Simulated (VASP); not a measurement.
Data:

```
CELL_PARAMETERS angstrom
      1.38613    -2.40084     0.00000
      1.38613     2.40084     0.00000
      0.00000     0.00000     4.48563
ATOMIC_POSITIONS crystal
  Re 0.33333 0.66667 0.25000
  Re 0.69372 0.36039 0.75000
```

These are PBE GGA, VASP's PBE PAW potentials (set 64) (plane waves; VASP) values and carry that method's errors. Numerical set-up: 480 eV cut-off, 14×14×8 Γ-centred mesh, first-order Methfessel-Paxton smearing of 0.10 eV, potentials Re.

Question: Which forces act on the atoms, in eV/Å?

Answer: 
```
atom      Fx      Fy     Fz
----  ------  ------  -----
Re1    0.358   0.002  0.000
Re2   -0.358  -0.002  0.000
```

Question: Give the stress tensor in GPa (positive for a compressed cell).

Answer: 
```
-0.02  -0.78   0.00
-0.78   0.70   0.00
 0.00   0.00   0.00
```
The pressure is its mean diagonal, 0.23 GPa.

The compound is Re in the hcp structure. This cell was strained or had an atom moved on purpose.
